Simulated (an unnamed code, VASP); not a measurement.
# PdPt (Pt-Pd-Pd-Pt stack, (111) layers) in two plane-wave programs, part 3 of 3

Aim: how closely do two programs agree when they are given the same cell, functional and k mesh? The cell is taken from a series of runs on this material, whose earlier steps may have relaxed, scaled, displaced or heated it; both programs get it as it stands.

VASP 6.6.1 and the unnamed code.

So far: The starting structure; the unnamed code: zone-centre phonons, LDA; VASP: zone-centre phonons, LDA.

**3. VASP: zone-centre phonons, LDA (continued)**

Level of this step: LDA; plane waves and PAW (Pt, Pd) (VASP).

Numbers of over 12 decimals in the logs are rounded to 6 here.

From OUTCAR (step 3):

```text
ion  position               nearest neighbor table
   1  0.000  0.000  0.147-   3 2.75   3 2.75   3 2.75
   2  0.000  0.000  0.329-   4 2.75   4 2.75   4 2.75
   3  0.333  0.667  0.208-   4 2.72   4 2.72   4 2.72   1 2.75   1 2.75   1 2.75
   4  0.667  0.333  0.268-   3 2.72   3 2.72   3 2.72   2 2.75   2 2.75   2 2.75

  LATTYP: Found a hexagonal cell.
 ALAT       =     2.6643989661
 C/A-ratio  =    13.9901560656

 Subroutine GETGRP returns: Found 12 space group operations
 (whereof  6 operations were pure point group operations)

The static configuration has the point symmetry C_3v.
 The point group associated with its full space group is D_3d.

 Found     10 irreducible k-points:

   k-points           NKPTS =     10   k-points in BZ     NKDIM =     10   number of bands    NBANDS=     26

   dimension x,y,z NGX =    20 NGY =   20 NGZ =  280
   dimension x,y,z NGXF=    40 NGYF=   40 NGZF=  560

   ENCUT  =  500.0 eV  36.75 Ry    6.06 a.u.   4.86  4.86 67.96*2*pi/ulx,y,z

   NELECT =      40.0000    total number of electrons

 k-points in reciprocal lattice and weights: Automatic mesh
   0.00000000  0.00000000  0.00000000       0.016
   0.12500000  0.00000000  0.00000000       0.094
   0.25000000  0.00000000  0.00000000       0.094
   0.37500000  0.00000000  0.00000000       0.094
   0.50000000  0.00000000  0.00000000       0.047
   0.12500000  0.12500000  0.00000000       0.094
   0.25000000  0.12500000  0.00000000       0.188
   0.37500000  0.12500000  0.00000000       0.188
   0.25000000  0.25000000  0.00000000       0.094
   0.37500000  0.25000000  0.00000000       0.094

 average (electrostatic) potential at core
       1 -75.6595       2 -75.6595       3 -82.4783       4 -82.4783

  Total       -0.1836347     -0.1836347      0.7350060     -0.0000000     -0.0000000     -0.0000000
  in kB       -1.2838503     -1.2838503      5.1386674     -0.0000000     -0.0000000     -0.0000000
  external PRESSURE =       0.8569889 kB  Pullay stress =       0.0000000 kB

  energy-cutoff  :      500.00
  volume of cell :      229.17
      direct lattice vectors                 reciprocal lattice vectors
     2.664398966 -0.000002796  0.000000000     0.375319394  0.216690228  0.000000000
    -1.332197061  2.307438589  0.000000000     0.000000455  0.433381244  0.000000000
     0.000000000  0.000000000 37.275357357     0.000000000  0.000000000  0.026827375

 POSITION                                       TOTAL-FORCE (eV/Angst)
 -----------------------------------------------------------------------------------
      0.00000      0.00000      5.46604        -0.000000     -0.000000     -0.136284
      0.00000      0.00000     12.27164         0.000000      0.000000      0.136284
      0.00000      1.53829      7.74984        -0.000000      0.000000      0.071593
      1.33220      0.76914      9.98784         0.000000     -0.000000     -0.071593
 -----------------------------------------------------------------------------------
    total drift:                                0.000000     -0.000000      0.000002

 Eigenvectors and eigenvalues of the dynamical matrix
 ----------------------------------------------------

   1 f  =    6.900043 THz    43.354247 2PiTHz  230.160652 cm-1    28.536271 meV
             X         Y         Z           dx          dy          dz
      0.000000  0.000000  5.466044    -0.000000    0.000000    0.203016
      0.000000  0.000000 12.271636     0.000000   -0.000000   -0.203016
      0.000002  1.538291  7.749844     0.000000   -0.000000   -0.677336
      1.332200  0.769144  9.987836    -0.000000    0.000000    0.677336

   2 f  =    4.825236 THz    30.317851 2PiTHz  160.952541 cm-1    19.955563 meV
             X         Y         Z           dx          dy          dz
      0.000000  0.000000  5.466044    -0.000000    0.000000    0.419917
      0.000000  0.000000 12.271636     0.000000    0.000000    0.419917
      0.000002  1.538291  7.749844     0.000000   -0.000000   -0.568920
      1.332200  0.769144  9.987836    -0.000000   -0.000000   -0.568920

   3 f  =    3.073029 THz    19.308411 2PiTHz  102.505217 cm-1    12.709021 meV
             X         Y         Z           dx          dy          dz
      0.000000  0.000000  5.466044     0.161898    0.074631   -0.000000
      0.000000  0.000000 12.271636    -0.161898   -0.074631   -0.000000
      0.000002  1.538291  7.749844    -0.621419   -0.286458   -0.000000
      1.332200  0.769144  9.987836     0.621419    0.286458   -0.000000

   4 f  =    3.073029 THz    19.308411 2PiTHz  102.505217 cm-1    12.709021 meV
             X         Y         Z           dx          dy          dz
      0.000000  0.000000  5.466044     0.074631   -0.161898   -0.000000
      0.000000  0.000000 12.271636    -0.074631    0.161898    0.000000
      0.000002  1.538291  7.749844    -0.286458    0.621419   -0.000000
      1.332200  0.769144  9.987836     0.286458   -0.621419    0.000000

   5 f  =    2.254044 THz    14.162576 2PiTHz   75.186815 cm-1     9.321973 meV
             X         Y         Z           dx          dy          dz
      0.000000  0.000000  5.466044    -0.000000    0.000000   -0.677336
      0.000000  0.000000 12.271636     0.000000    0.000000    0.677336
      0.000002  1.538291  7.749844     0.000000   -0.000000   -0.203016
      1.332200  0.769144  9.987836    -0.000000   -0.000000    0.203016

   6 f  =    1.750511 THz    10.998786 2PiTHz   58.390767 cm-1     7.239529 meV
             X         Y         Z           dx          dy          dz
      0.000000  0.000000  5.466044     0.381822    0.176008    0.000000
      0.000000  0.000000 12.271636     0.381822    0.176008    0.000000
      0.000002  1.538291  7.749844    -0.516319   -0.238007    0.000000
      1.332200  0.769144  9.987836    -0.516319   -0.238007    0.000000

   7 f  =    1.750511 THz    10.998786 2PiTHz   58.390767 cm-1     7.239529 meV
             X         Y         Z           dx          dy          dz
      0.000000  0.000000  5.466044    -0.176008    0.381822    0.000000
      0.000000  0.000000 12.271636    -0.176008    0.381822    0.000000
      0.000002  1.538291  7.749844     0.238007   -0.516319    0.000000
      1.332200  0.769144  9.987836     0.238007   -0.516319    0.000000

   8 f  =    0.612154 THz     3.846278 2PiTHz   20.419265 cm-1     2.531665 meV
             X         Y         Z           dx          dy          dz
      0.000000  0.000000  5.466044    -0.621427   -0.286440   -0.000000
      0.000000  0.000000 12.271636     0.621427    0.286440   -0.000000
      0.000002  1.538291  7.749844    -0.161900   -0.074626   -0.000000
      1.332200  0.769144  9.987836     0.161900    0.074626   -0.000000

   9 f  =    0.612154 THz     3.846278 2PiTHz   20.419265 cm-1     2.531665 meV
             X         Y         Z           dx          dy          dz
      0.000000  0.000000  5.466044     0.286440   -0.621427   -0.000000
      0.000000  0.000000 12.271636    -0.286440    0.621427   -0.000000
      0.000002  1.538291  7.749844     0.074626   -0.161900   -0.000000
      1.332200  0.769144  9.987836    -0.074626    0.161900   -0.000000

  10 f/i=    0.001034 THz     0.006498 2PiTHz    0.034499 cm-1     0.004277 meV
             X         Y         Z           dx          dy          dz
      0.000000  0.000000  5.466044    -0.269134   -0.500800    0.000000
      0.000000  0.000000 12.271636    -0.269134   -0.500800    0.000000
      0.000002  1.538291  7.749844    -0.199026   -0.370345    0.000000
      1.332200  0.769144  9.987836    -0.199026   -0.370345    0.000000

  11 f/i=    0.001034 THz     0.006498 2PiTHz    0.034499 cm-1     0.004277 meV
             X         Y         Z           dx          dy          dz
      0.000000  0.000000  5.466044    -0.500800    0.269134   -0.000000
      0.000000  0.000000 12.271636    -0.500800    0.269134   -0.000000
      0.000002  1.538291  7.749844    -0.370345    0.199026   -0.000000
      1.332200  0.769144  9.987836    -0.370345    0.199026   -0.000000

  12 f/i=    0.001558 THz     0.009787 2PiTHz    0.051959 cm-1     0.006442 meV
             X         Y         Z           dx          dy          dz
      0.000000  0.000000  5.466044    -0.000000   -0.000000   -0.568920
      0.000000  0.000000 12.271636    -0.000000   -0.000000   -0.568920
      0.000002  1.538291  7.749844    -0.000000   -0.000000   -0.419917
      1.332200  0.769144  9.987836    -0.000000   -0.000000   -0.419917

 ELASTIC MODULI CONTR FROM IONIC RELAXATION (kBar)
 Direction    XX          YY          ZZ          XY          YZ          ZX
 --------------------------------------------------------------------------------
 XX        -189.5162   -181.9966   -360.1344     -0.0000      6.6561     -0.0000
 YY        -181.9966   -189.5162   -360.1344     -0.0000     -6.6561      0.0000
 ZZ        -360.1344   -360.1344   -700.4930     -0.0000     -0.0000     -0.0000
 XY          -0.0000     -0.0000     -0.0000     -3.7598     -0.0000     -4.0799
 YZ           6.6561     -6.6561     -0.0000     -0.0000    -16.4920      0.0000
 ZX          -0.0000      0.0000     -0.0000     -4.0799      0.0000    -12.0084
 --------------------------------------------------------------------------------
```

**4. Comparison**

Known differences besides the potentials themselves: the unnamed code cuts the interaction across the vacuum, VASP repeats the sheet without a dipole correction; VASP's run holds the zone centre alone; the data sets hold 72 valence electrons in the unnamed code (on its PAW soft_1 files) and 40 in VASP; the cutoff is 420 eV in the unnamed code and 500 eV in VASP; VASP's log shows a relativistic correction to its local exchange, the unnamed code's none. Total energies have different zeros and are not compared.

Both answers:

```tsv
quantity	unnamed code	VASP	difference
optical mode 1 to 2 (cm⁻¹)	20.5	20.4	+0.1
optical mode 3 to 4 (cm⁻¹)	58.7	58.4	+0.51 %
optical mode 5 (cm⁻¹)	75.3	75.2	+0.14 %
optical mode 6 to 7 (cm⁻¹)	102.4	102.5	-0.14 %
optical mode 8 (cm⁻¹)	160.7	161.0	-0.13 %
optical mode 9 (cm⁻¹)	230.6	230.2	+0.19 %
```

Modes are paired by rising frequency, not by their patterns, so a pair may set unlike modes beside each other; they are those without the splitting of longitudinal modes. Where the cell holds vacuum, a pressure given here is an average over it and none of the material.

**5. Results**

- r.m.s. difference of the optical zone-centre modes, each program's sorted by frequency (zone-centre phonons, LDA): 0.23 cm⁻¹
- difference in optical mode 3 to 4 (zone-centre phonons, LDA): +0.5 %

The r.m.s. difference of the optical zone-centre modes, each program's sorted by frequency is 0.23 cm⁻¹ (zone-centre phonons, LDA). The data sets hold unlike numbers of valence electrons (72 in the unnamed code and 40 in VASP), so part of the differences may come from the potentials. Among the rows given in per cent, the largest difference of the zone-centre phonons, LDA pair is in optical mode 3 to 4, +0.5 %. Such differences can come from data sets, numerical settings and the points named under the comparisons, not from the functional's error against experiment.

Measured cost of the runs behind these results (DFPT phonons, LDA, PdPt, 4 atoms, k-mesh 8×8×1), on shared hosts:

| program | cutoff | q-mesh | hardware | wall time |
| --- | --- | --- | --- | --- |
| VASP | 500 eV | – | 2 MPI ranks of Intel Xeon Platinum 8259CL at 2.50GHz (Skylake/Cascade Lake) | not given |
| unnamed code | 420 eV | 2×2×1 | 4 threads of Arm Neoverse V2 | 3.3 min |

[Lines on the potential files, build, host, timing and source positions are cut from VASP's logs without a mark.]

[Logs are printed without paths, hosts, clocks, repeated set-up lines and the standing remarks that a program may print on its own settings, such as how far it seeks lower states.]

[Hosts, paths, dates, database ids (printed as entryN), source tags and the programs' standing remarks are cut or masked in the printed files.]

[VASP runs that did not converge can be left out without a line of their own.]
